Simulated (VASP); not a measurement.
## A VASP 6.6.1 single-point calculation on AgF

INCAR

```
LCHARG = .FALSE.
LREAL = .FALSE.
SIGMA = 0.02
ISMEAR = -1
LASPH = .TRUE.
IBRION = -1
NBANDS = 16
NSW = 0
GGA = PE
PREC = Accurate
EDIF = 1E-7
LWAVE = .FALSE.
ENCUT = 520
ISIF = 2
NELM = 91
```

KPOINTS

```
KPOINTS created by Atomic Simulation Environment
0
Gamma
8 8 8
0 0 0
```

POSCAR

```
Ag F
 1.0000000000000000
    -0.0000000000000000    2.6741814775763322    2.6741814775763322
     2.6741814775763322    0.0000000000000000    2.6741814775763322
     2.6741814775763322    2.6741814775763322    0.0000000000000000
 Ag  F
   1   1
Cartesian
 -0.0000000000000000  0.0000000000000000 -0.0000000000000000
  1.3370907387881659  1.3370907387881659  1.3370907387881659
```

The recommended PBE PAW datasets give the neutral cell 18 valence electrons.

Command

```
mpirun -np 1 vasp_std
```

Task: How does this run end, and what does it give?

Result: It converged. Results: gap between bands v and c on the k mesh 0.05 eV; least direct gap on the k mesh 0.05 eV; pressure 2.8 GPa. Band v is the last that the valence electrons fill when counted band by band, and c is the next.

OSZICAR

```
N       E                     dE             d eps       ncg     rms          rms(c)
DAV:   1     0.100882603935E+03    0.10088E+03   -0.93539E+03   944   0.104E+03
DAV:   2    -0.431879229720E+01   -0.10520E+03   -0.97303E+02  1056   0.249E+02
DAV:   3    -0.718186937512E+01   -0.28631E+01   -0.28580E+01  1128   0.428E+01
DAV:   4    -0.719370697796E+01   -0.11838E-01   -0.11837E-01  1152   0.292E+00
DAV:   5    -0.719379836496E+01   -0.91387E-04   -0.91387E-04  1152   0.260E-01    0.661E+00
DAV:   6    -0.632240488576E+01    0.87139E+00   -0.23822E+00  1104   0.173E+01    0.407E+00
DAV:   7    -0.628906409186E+01    0.33341E-01   -0.16618E-01   928   0.506E+00    0.254E+00
DAV:   8    -0.627882055331E+01    0.10244E-01   -0.68233E-02  1008   0.246E+00    0.594E-01
DAV:   9    -0.627728427829E+01    0.15363E-02   -0.45666E-03  1104   0.643E-01    0.779E-02
DAV:  10    -0.627769944125E+01   -0.41516E-03   -0.30091E-04   976   0.183E-01    0.440E-02
DAV:  11    -0.627769942891E+01    0.12337E-07   -0.22148E-05   912   0.474E-02
   1 F= -.62776994E+01 E0= -.62775714E+01  d E =-.256130E-03
```

One setting is odd (misspelt tag), but here it hardly changes the result.

On sound settings PBE gives a gap of 0.05 eV on its mesh and a pressure of 2.8 GPa for the intended cell. This run's energy (σ→0) differs from it by 0 meV an atom.

The VASP run behind this (2 atoms in its input) needed 11 s of wall time on one MPI rank of Intel Xeon Platinum 8488C. The host was shared, so the time is rough.
